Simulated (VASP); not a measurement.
All values below come from PBE GGA, VASP's PBE PAW potentials (set 64) (plane waves; VASP).

VASP input:

INCAR:
```
ALGO = Normal
EDIFF = 1E-6
ENCUT = 350
GGA = PE
ISIF = 2
ISMEAR = 1
ISPIN = 2
LASPH = .True.
LCHARG = .False.
LMAXMIX = 4
LORBIT = 10
LREAL = .False.
LWAVE = .False.
MAGMOM = 3.6 3.6 0.0 0.0
NELM = 100
PREC = Accurate
SIGMA = 0.1
SYSTEM = MnSb
```

File KPOINTS:
```
K-points
0
G
 8 8 5
```

**POSCAR**
```
MnSb
1
    2.1063000000    -3.6482190000     0.0000000000
    2.1063000000     3.6482190000     0.0000000000
    0.0000000000     0.0000000000     5.9058000000
Mn Sb
2 2
Direct
  0.0000000000   0.0000000000   0.5000000000
  0.0000000000   0.0000000000   0.0000000000
  0.3333330000   0.6666670000   0.2500000000
  0.6666670000   0.3333330000   0.7500000000
```

POTCAR, in this order: Mn_pv Sb (PBE.64 set). Program: vasp_std.

The run wrote:

### OSZICAR
```
       N       E                     dE             d eps       ncg     rms          rms(c)
DAV:   1     0.243880211610E+03    0.24388E+03   -0.15863E+04  3648   0.102E+03
DAV:   2    -0.144139167477E+02   -0.25829E+03   -0.24906E+03  3244   0.318E+02
DAV:   3    -0.278493913788E+02   -0.13435E+02   -0.13036E+02  3738   0.798E+01
DAV:   4    -0.281305305838E+02   -0.28114E+00   -0.28016E+00  3434   0.111E+01
DAV:   5    -0.281360811837E+02   -0.55506E-02   -0.55489E-02  3564   0.186E+00    0.140E+01
DAV:   6    -0.297500880915E+02   -0.16140E+01   -0.34219E+01  3366   0.557E+01    0.222E+01
DAV:   7    -0.260384278555E+02    0.37117E+01   -0.13344E+01  3236   0.394E+01    0.623E+00
DAV:   8    -0.261970419124E+02   -0.15861E+00   -0.77683E-01  3276   0.472E+00    0.305E+00
DAV:   9    -0.261912791537E+02    0.57628E-02   -0.21016E-01  3410   0.369E+00    0.160E+00
DAV:  10    -0.261984108788E+02   -0.71317E-02   -0.21720E-02  3306   0.947E-01    0.996E-01
DAV:  11    -0.262015395316E+02   -0.31287E-02   -0.40773E-03  3628   0.552E-01    0.476E-01
DAV:  12    -0.262022701914E+02   -0.73066E-03   -0.22575E-03  3572   0.402E-01    0.150E-01
DAV:  13    -0.262022854910E+02   -0.15300E-04   -0.31028E-04  3404   0.125E-01    0.112E-01
DAV:  14    -0.262023331900E+02   -0.47699E-04   -0.14889E-04  3472   0.102E-01    0.403E-02
DAV:  15    -0.262023340021E+02   -0.81211E-06   -0.86130E-06  3200   0.240E-02
   1 F= -.26202334E+02 E0= -.26202190E+02  d E =-.432710E-03  mag=     7.0779
```

OUTCAR:
```
------------------------ aborting loop because EDIFF is reached ----------------------------------------
  FORCE on cell =-STRESS in cart. coord.  units (eV):
  Direction    XX          YY          ZZ          XY          YZ          ZX
  --------------------------------------------------------------------------------------
  Total       -2.7013719     -2.7013725     -3.3722416      0.0000000     -0.0000000     -0.0000000
  in kB      -47.6853644    -47.6853744    -59.5277420      0.0000000     -0.0000000     -0.0000000
  external PRESSURE =     -51.6328269 kB  Pullay stress =       0.0000000 kB
  volume of cell :       90.76
      direct lattice vectors                 reciprocal lattice vectors
     2.106300000 -3.648219000  0.000000000     0.237383089 -0.137053176  0.000000000
     2.106300000  3.648219000  0.000000000     0.237383089  0.137053176  0.000000000
     0.000000000  0.000000000  5.905800000     0.000000000  0.000000000  0.169325070
 POSITION                                       TOTAL-FORCE (eV/Angst)
 -----------------------------------------------------------------------------------
      0.00000      0.00000      2.95290         0.000000      0.000000      0.000000
      0.00000      0.00000      0.00000         0.000000     -0.000000      0.000000
      2.10630      1.21608      1.47645        -0.000000     -0.000000      0.000000
      2.10630     -1.21608      4.42935        -0.000000     -0.000000      0.000000
 -----------------------------------------------------------------------------------
    total drift:                                0.000000      0.000000      0.000000
  FREE ENERGIE OF THE ION-ELECTRON SYSTEM (eV)
  ---------------------------------------------------
  free  energy   TOTEN  =       -26.2023340021 eV

  energy  without entropy=      -26.2019012919  energy(sigma->0) =      -26.20218977

 total charge

# of ion       s       p       d       tot
------------------------------------------
    1        0.266   6.191   4.995  11.452
    2        0.266   6.191   4.995  11.452
    3        1.150   1.244   0.034   2.428
    4        1.150   1.244   0.034   2.428
--------------------------------------------------
tot          2.832  14.870  10.059  27.760

 magnetization (x)

# of ion       s       p       d       tot
------------------------------------------
    1        0.041   0.026   3.504   3.571
    2        0.041   0.026   3.504   3.571
    3        0.016  -0.151   0.006  -0.129
    4        0.016  -0.151   0.006  -0.129
--------------------------------------------------
tot          0.114  -0.248   7.020   6.885
```
(Selected blocks of OUTCAR.)

The moments were started parallel, and other spin orders were not tried in this run.

The compound is MnSb in the NiAs type structure. The cell was not relaxed at this level. The run is one of a series of settings (ENCUT = 350 against the base run), some of them coarse on purpose.
